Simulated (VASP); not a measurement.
Elastic constants (GPa) of a crystal from PBEsol GGA, VASP's PBE PAW potentials (set 64) (VASP 6.6.1):

```
       xx     yy     zz    yz    xz    xy
--  -----  -----  -----  ----  ----  ----
xx  549.3  107.0  107.0   0.0   0.0   0.0
yy  107.0  549.3  107.0   0.0   0.0   0.0
zz  107.0  107.0  549.3   0.0   0.0   0.0
yz    0.0    0.0    0.0  67.9   0.0   0.0
xz    0.0    0.0    0.0   0.0  67.9   0.0
xy    0.0    0.0    0.0   0.0   0.0  67.9
```

Task: Work out the Voigt, Reuss and Hill moduli, Young's modulus and Poisson's ratio.

Result: All eigenvalues are positive (smallest 67.9 GPa), so the crystal is stable against small uniform strains (phonons away from the zone centre aren't tested). K_V = (C11+C22+C33+2(C12+C13+C23))/9 = (1647.9 + 2×321.0)/9 = 254.4 GPa; G_V = (1647.9 − 321.0 + 3×203.7)/15 = 129.2 GPa. From the compliances, K_R = 254.4 GPa and G_R = 93.9 GPa. Hill: K = 254.4 GPa, G = 111.6 GPa, E = 9KG/(3K+G) = 292.0 GPa, ν = (3K−2G)/(2(3K+G)) = 0.309. K/G = 2.28, above Pugh's 1.75; universal anisotropy A^U = 1.88.

Task: With a density of 6.29 g/cm³, what are the mean sound speeds?

Result: v_l = √((K+4G/3)/ρ) = 8.01 km/s and v_t = √(G/ρ) = 4.21 km/s. The crystal is ZrO2 (space group Fm-3m), cubic. This is the high-temperature phase, held here by symmetry: in static calculations it is unstable to a zone-boundary phonon that shifts the oxygens, which elastic constants don't show.

The structure comes from a measured ZrO2 entry (Fm-3m) of the Crystallography Open Database, whose conditions weren't checked. It was relaxed first.
